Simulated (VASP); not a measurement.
VASP runs on Li$_{2}$Pd (space group P6/mmm) share one base input (PBEsol GGA, plane waves, VASP's PBE PAW potentials (set 64)) and change the settings named in each case.

**INCAR**
```
ALGO=Normal
EDIFF=1E-6
ENCUT=400
GGA=PS
ISIF=2
ISMEAR=-1
LASPH=T
LCHARG=F
LMAXMIX=4
LREAL=F
LWAVE=F
NELM=100
PREC=Accurate
SIGMA=0.1
SYSTEM=Li2Pd
```

**POSCAR**
```
Li2Pd
1
    4.2051200000     0.0000000000     0.0000000000
   -2.1025600000     3.6417410000     0.0000000000
    0.0000000000     0.0000000000     2.6798600000
Li Pd
2 1
Direct
  0.3333330000   0.6666670000   0.5000000000
  0.6666670000   0.3333330000   0.5000000000
  0.0000000000   0.0000000000   0.0000000000
```

**KPOINTS**
```
Automatic mesh
0
Gamma
9 9 12
0 0 0
```

POTCAR, in this order: Li_sv Pd (PBE.64 set). Program: vasp_std.

```csv
change,E(σ→0) (eV/atom),pressure (GPa),−TS (eV)
base run,-3.6278,-4.18,-0.0303
"GGA removed, POTCAR Li_sv Pd (LDA.64 set)",-3.8906,?,?
"GGA_COMPAT = .FALSE., LNONCOLLINEAR = .TRUE., LSORBIT = .TRUE., MAGMOM = 0.0 0.0 0.0 0.0 0.0 0.0 0.0 0.0 0.0, program vasp_ncl",-3.6380,-4.18,-0.0305
KPOINTS 4×4×5 Γ-centred mesh,-3.5877,-3.56,-0.0375
```

Q: Fill in the missing entries.

A: 
- GGA removed, POTCAR Li_sv Pd (LDA.64 set), pressure (GPa): -7.07
- GGA removed, POTCAR Li_sv Pd (LDA.64 set), −TS (eV): -0.0307

Energies of different potentials or functionals have different zeros.  At 400 eV the pressure can carry a Pulay error.

Left out are runs that ran out of time, are held back, or changed the cell or the kind of run, fixed moments of cells without a moment, rows past the twelfth, gaps on odd meshes, pressures of charged cells and columns that move by less than the noise.

The structure comes from a computed database's Li2Pd entry (P6/mmm); how it stands against other phases isn't given here. The cell was not relaxed at this level.
